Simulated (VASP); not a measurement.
# BiSBr (P1) in VASP: notebook, part 2 of 2

VASP 6.6.1. The steps go on from the part before.

## Step 4: Single point, PBE

Contents of INCAR:

```
SYSTEM = BiSBr
PREC     = Accurate       ! precision mode
ENCUT    = 520            ! plane-wave cutoff, eV
EDIFF    = 1E-6           ! SCF threshold, eV
ISMEAR   = 1              ! smearing method
SIGMA    = 0.15           ! smearing width, eV
LREAL    = .FALSE.        ! projectors in reciprocal space
LASPH    = .TRUE.         ! aspherical terms in the spheres
NELM     = 100            ! most SCF steps
ALGO     = Normal         ! electronic algorithm
ISIF     = 2              ! what is computed and relaxed
LWAVE    = .FALSE.        ! write WAVECAR
LCHARG   = .FALSE.        ! write CHGCAR
GGA      = PE             ! functional
NBANDS   = 68             ! bands
```

Contents of KPOINTS:

```
regular mesh
0
G
  2 2 4
  0 0 0
```

Contents of POSCAR:

```
BiSBr
1.0
    8.1424130000     -0.0599460000      0.0522120000
   -0.0725030000      9.8158750000     -0.0005630000
    0.0261060000     -0.0002330000      4.0214900000
Bi S Br
4 4 4
Direct
    0.1156784882      0.1354067829      0.1999682776
    0.8540749925      0.8645033330      0.7994623266
    0.6213902458      0.3780169103      0.2870353516
    0.3477841537      0.6625922177      0.7687393312
    0.8116545756      0.0560969190      0.2656640882
    0.1670546044      0.9378271034      0.7054200661
    0.3239161399      0.4761446719      0.2236240199
    0.6486718759      0.5668481894      0.7969386172
    0.5058707526      0.8238637934      0.2535817102
    0.4867965017      0.1928786692      0.7828513739
    0.9410490722      0.6620202605      0.2660789069
    0.0209390865      0.3394329612      0.7180425238
```

Potentials or basis: VASP PAW PBE potentials, release 64 (Bi_d, S, Br).

Command:

```
$ cat potpaw_PBE.64/Bi_d/POTCAR potpaw_PBE.64/S/POTCAR potpaw_PBE.64/Br/POTCAR > POTCAR
$ mpirun -np 1 vasp_std > vasp.out
```

OUTCAR:

```text
SYSTEM = BiSBr
   PREC = Accurate
   ENCUT = 520
   EDIFF = 1E-6
   ISMEAR = 1
   LREAL = .FALSE.
   LASPH = .TRUE.
   NELM = 100
   ISIF = 2
   GGA = PE

 ion  position               nearest neighbor table
   1  0.116  0.135  0.200-   5 2.59   6 2.81   6 2.85  12 2.91  12 2.99   2 3.76
   2  0.854  0.865  0.799-   6 2.66   5 2.68  11 2.84   5 2.88  11 3.01   8 3.35   1 3.76
   3  0.621  0.378  0.287-   7 2.64   8 2.71   8 2.77  10 2.89  10 2.93
   4  0.348  0.663  0.769-   7 2.59   8 2.64   9 2.82   7 2.86   9 2.89   6 3.11
   5  0.812  0.056  0.266-   1 2.59   2 2.68   2 2.88
   6  0.167  0.938  0.705-   2 2.66   1 2.81   1 2.85   4 3.11
   7  0.324  0.476  0.224-   4 2.59   3 2.64   4 2.86
   8  0.649  0.567  0.797-   4 2.64   3 2.71   3 2.77   2 3.35
   9  0.506  0.824  0.254-   4 2.82   4 2.89
  10  0.487  0.193  0.783-   3 2.89   3 2.93
  11  0.941  0.662  0.266-   2 2.84   2 3.01
  12  0.021  0.339  0.718-   1 2.91   1 2.99

  LATTYP: Found a triclinic cell.
 ALAT       =     8.1428010585
 B/A-ratio  =     1.2054995212
 C/A-ratio  =     0.4938810014
 COS(alpha) =     0.0001632360
 COS(beta)  =     0.0129035132
 COS(gamma) =     0.0147477539

  Lattice vectors:

 A1 = (  -8.1424130000,   0.0599460000,  -0.0522120000)
 A2 = (  -0.0725030000,   9.8158750000,  -0.0005630000)
 A3 = (  -0.0261060000,   0.0002330000,  -4.0214900000)

Analysis of symmetry for initial positions (statically):
=====================================================================
 Subroutine PRICEL returns:
 Original cell was already a primitive cell.

 Routine SETGRP: Setting up the symmetry group for a
 triclinic supercell.

 Subroutine GETGRP returns: Found  1 space group operations
 (whereof  1 operations were pure point group operations)
 out of a pool of  2 trial point group operations.

The static configuration has the point symmetry C_1 .

Analysis of symmetry for dynamics (positions and initial velocities):
=====================================================================
 Subroutine PRICEL returns:
 Original cell was already a primitive cell.

 Routine SETGRP: Setting up the symmetry group for a
 triclinic supercell.

 Subroutine GETGRP returns: Found  1 space group operations
 (whereof  1 operations were pure point group operations)
 out of a pool of  2 trial point group operations.

The dynamic configuration has the point symmetry C_1 .

 Subroutine INISYM returns: Found  1 space group operations
 (whereof  1 operations are pure point group operations),
 and found     1 'primitive' translations

----------------------------------------------------------------------------------------

                                     Primitive cell

  volume of cell :     321.3864

  direct lattice vectors                    reciprocal lattice vectors
     8.142413000 -0.059946000  0.052212000     0.122825508  0.000907180 -0.000797284
    -0.072503000  9.815875000 -0.000563000     0.000750063  0.101881328  0.000001034
     0.026106000 -0.000233000  4.021490000    -0.001594569  0.000002485  0.248674404

[... 70 lines left out ...]
  0.000000  0.500000  0.500000      1.000000
  0.500000  0.500000  0.500000      1.000000
   k-points           NKPTS =     12   k-points in BZ     NKDIM =     12   number of bands    NBANDS=     68
   number of dos      NEDOS =    301   number of ions     NIONS =     12
   total plane-waves  NPLWV = 153600
   dimension x,y,z NGX =    64 NGY =   80 NGZ =   30
   dimension x,y,z NGXF=   128 NGYF=  160 NGZF=   60
   ions per type =               4   4   4
   NGX,Y,Z   is equivalent  to a cutoff of  13.07, 13.55, 12.40 a.u.
   NGXF,Y,Z  is equivalent  to a cutoff of  26.13, 27.10, 24.80 a.u.
 SYSTEM =  BiSBr
   PREC   = accura    normal or accurate (medium, high low for compatibility)
   ISTART =      0    job   : 0-new  1-cont  2-samecut
   ICHARG =      2    charge: 1-file 2-atom 10-const
   ISPIN  =      1    spin polarized calculation?
   LNONCOLLINEAR =      F non collinear calculations
   LSORBIT =      F    spin-orbit coupling
   LASPH  =      T    aspherical Exc in radial PAW
   ENCUT  =  520.0 eV  38.22 Ry    6.18 a.u.  15.14 18.25  7.48*2*pi/ulx,y,z
   NELM   =    100;   NELMIN=  2; NELMDL= -5     # of ELM steps
   EDIFF  = 0.1E-05   stopping-criterion for ELM
   LREAL  =      F    real-space projection
   EDIFFG = 0.1E-04   stopping-criterion for IOM
   NSW    =      0    number of steps for IOM
   IBRION =     -1    ionic relax: 0-MD 1-quasi-New 2-CG
   NFREE  =      0    steps in history (QN), initial steepest desc. (CG)
   ISIF   =      2    stress and relaxation
   ISYM   =      2    0-nonsym 1-usesym 2-fastsym
   POTIM  = 0.5000    time-step for ionic-motion
   TEBEG  =    0.0;   TEEND  =   0.0 temperature during run
   PSTRESS=    0.0 pullay stress
   NELECT =     112.0000    total number of electrons
   NUPDOWN=      -1.0000    fix difference up-down
   EMIN   =  10.00;   EMAX   =-10.00  energy-range for DOS
   EFERMI =   0.00;   METHOD = LEGACY
   ISMEAR =     1;   SIGMA  =   0.15  broadening in eV -4-tet -1-fermi 0-gaus
   EFERMI_NEDOS =   21; number of points for ismear=-14 and -15
   IALGO  =     38    algorithm
   IMIX   =      4    mixing-type and parameters
     AMIX     =   0.40;   BMIX     =  1.00
     AMIX_MAG =   1.60;   BMIX_MAG =  1.00
  volume/ion in A,a.u.               =      26.78       180.74
  Fermi-wavevector in a.u.,A,eV,Ry     =   1.152051  2.177061 18.057944  1.327221
  Thomas-Fermi vector in A             =   2.288705
   LORBIT       =      0    0 simple, 1 ext, 2 COOP (PROOUT), +10 PAW based schemes
   GGA     = PE    functional components
   LHFCALC =     F    Hartree Fock is set to
   AEXX    =    0.0000 exact exchange contribution
   IVDW    =     0    specifies the selected vdW correction
   LEPSILON=     F    determine dielectric tensor
   LRPA    =     F    only Hartree local field effects (RPA)
 non-spin polarized calculation
 Methfessel and Paxton  Order N= 1 SIGMA  =   0.15
  energy-cutoff  :      520.00
  volume of cell :      321.39
 maximum number of plane-waves:      8688
 NGX is ok and might be reduce to    64
   NGX = 31   NGY = 37   NGZ = 15

 number of electron     112.0000013 magnetization

 Free energy of the ion-electron system (eV)
  ---------------------------------------------------
  ext. energy  EPLUGINS =         0.00000000
  ---------------------------------------------------
  free energy    TOTEN  =       -43.92960216 eV

  energy without entropy =      -43.93287015  energy(sigma->0) =      -43.93069149

 E-fermi :   4.3012     XC(G=0):  -9.4015

 val. band max:        4.2191447143   @ k =   0.5000   0.0000   0.0000
 cond. band min:       5.7883245912   @ k =   0.5000   0.5000   0.0000
 fundamental gap:      1.5691798769
 Fermi energy:         4.3011708323

 k-point     1 :       0.0000    0.0000    0.0000
  band No.  band energies     occupation
      1     -18.6088      2.00000
      2     -18.5894      2.00000
      3     -18.5704      2.00000
      4     -18.5524      2.00000
      5     -18.5476      2.00000
      6     -18.5395      2.00000
[... 841 lines left out ...]
     67       8.8766      0.00000
     68       9.1639      0.00000

------------------------ aborting loop because EDIFF is reached ----------------------------------------

  FORCE on cell =-STRESS in cart. coord.  units (eV):
  Direction    XX          YY          ZZ          XY          YZ          ZX
  --------------------------------------------------------------------------------------
  -------------------------------------------------------------------------------------
  Total        7.3029225      6.8515416     10.3491985      3.1886073     -0.9386455     -0.5763628
  in kB       36.4065754     34.1563489     51.5928899     15.8958655     -4.6793415     -2.8732877
  external PRESSURE =      40.7186047 kB  Pullay stress =       0.0000000 kB

 VOLUME and BASIS-vectors are now :
 -----------------------------------------------------------------------------
  energy-cutoff  :      520.00
  volume of cell :      321.39
      direct lattice vectors                 reciprocal lattice vectors
     8.142413000 -0.059946000  0.052212000     0.122825508  0.000907180 -0.000797284
    -0.072503000  9.815875000 -0.000563000     0.000750063  0.101881328  0.000001034
     0.026106000 -0.000233000  4.021490000    -0.001594569  0.000002485  0.248674404

 POSITION                                       TOTAL-FORCE (eV/Angst)
 -----------------------------------------------------------------------------------
      0.93731      1.32215      0.81013         0.374148     -0.241974      0.132581
      6.91242      8.43447      3.25914        -0.166159      0.135254     -0.451587
      5.03970      3.67325      1.18654         0.024120      0.844236      0.027369
      2.80383      6.48289      3.10926        -0.179659     -0.941818     -0.483388
      6.61169      0.50192      1.11071         0.275732      0.116520      0.018869
      1.31065      9.19542      2.84503        -0.531866      0.543503      0.364089
      2.60877      4.65431      0.91595        -0.318412     -0.691511      1.145181
      5.26146      5.52504      3.23843         0.048767     -0.148077     -0.781486
      4.06590      8.05656      1.04573         0.403517      1.024353     -0.000417
      3.97015      1.86391      3.17354        -0.398342     -0.505328     -0.062834
      7.62136      6.44183      1.11880         0.979943     -0.027227      0.025860
      0.16463      3.33041      2.88850        -0.511791     -0.107932      0.065763
 -----------------------------------------------------------------------------------
    total drift:                                0.000435      0.000072     -0.000702

  FREE ENERGIE OF THE ION-ELECTRON SYSTEM (eV)
  ---------------------------------------------------
  free  energy   TOTEN  =       -43.9296021644 eV

  energy  without entropy=      -43.9328701530  energy(sigma->0) =      -43.93069149
```

It took 3.4 min on 1 thread of AMD EPYC 9R45 (Zen 5), shared host; peak memory 0.47 GiB.

Results:

```yaml
Free_energy: -43.9296 eV
Pressure: 4.1 GPa
Largest_force: 1.375 eV/Å
Band_gap_on_the_k_mesh: 1.57 eV (least direct gap 1.73 eV)
```

Forces on the atoms (eV/Å):
```
Bi   0.374 -0.242  0.133
Bi  -0.166  0.135 -0.452
Bi   0.024  0.844  0.027
Bi  -0.180 -0.942 -0.483
S    0.276  0.117  0.019
S   -0.532  0.544  0.364
S   -0.318 -0.692  1.145
S    0.049 -0.148 -0.781
Br   0.404  1.024  0.000
Br  -0.398 -0.505 -0.063
Br   0.980 -0.027  0.026
Br  -0.512 -0.108  0.066
```

Stress tensor (GPa, compression positive):
```
 3.64  1.59 -0.29
 1.59  3.42 -0.47
-0.29 -0.47  5.16
```

Levels at points of the mesh, in eV from the valence-band top:
```csv
k point,band 52,band 53,band 54,band 55,band 56,band 57,band 58,band 59,band 60,band 61
"(0.00, 0.00, 0.00)",-0.99,-0.85,-0.67,-0.37,-0.32,1.93,1.99,2.47,2.52,2.85
"(0.50, 0.00, 0.00)",-0.83,-0.72,-0.56,-0.37,0.00,1.91,2.06,2.38,2.46,2.71
"(0.00, 0.50, 0.00)",-0.93,-0.79,-0.63,-0.41,-0.11,1.66,1.84,2.31,2.57,2.76
"(0.50, 0.50, 0.00)",-0.86,-0.78,-0.69,-0.47,-0.16,1.57,1.78,2.57,2.66,2.72
"(0.00, 0.00, 0.50)",-1.26,-0.95,-0.86,-0.69,-0.47,2.49,2.57,2.76,3.03,3.08
"(0.50, 0.00, 0.50)",-1.16,-1.06,-0.96,-0.67,-0.46,2.49,2.62,2.75,3.01,3.30
"(0.00, 0.50, 0.50)",-1.11,-0.93,-0.63,-0.46,-0.38,2.21,2.47,2.48,2.68,2.88
"(0.50, 0.50, 0.50)",-1.30,-1.05,-0.94,-0.70,-0.46,2.48,2.63,2.84,3.00,3.25
```

Caveat: the cell stands under pressure; spin-orbit coupling is left out, which moves the levels of the heavy elements; forces of over 1 eV/Å act on the atoms, so gaps and moduli don't describe the material at rest. A k mesh can miss the band edges.

## Step 5: Overview

| cell | gap on the mesh (eV) | pressure (GPa) | largest force (eV/Å) |
| --- | --- | --- | --- |
| as given, atomic positions A | 1.26 | 6.1 | 2.34 |
| as given, atomic positions B | 1.39 | 4.8 | 1.64 |
| as given, atomic positions C | 1.57 | 4.1 | 1.38 |

Alike in all rows: task single point; level PBE; potentials or basis VASP PAW PBE potentials, release 64 (Bi_d, S, Br); no spin polarisation; k mesh 2 × 2 × 4; cutoff (eV) 520; smearing methfessel-paxton 0.15 eV.

Caveats: spin-orbit coupling is left out, which moves the levels of the heavy elements; forces of over 1 eV/Å act on the atoms, so gaps and moduli don't describe the material at rest; the cell stands under pressure (at least some runs); the stress differs along the axes, from 2 to 10 GPa (at least some runs).

Total energies depend on the potentials used, so only differences within one code and one set of settings carry meaning.
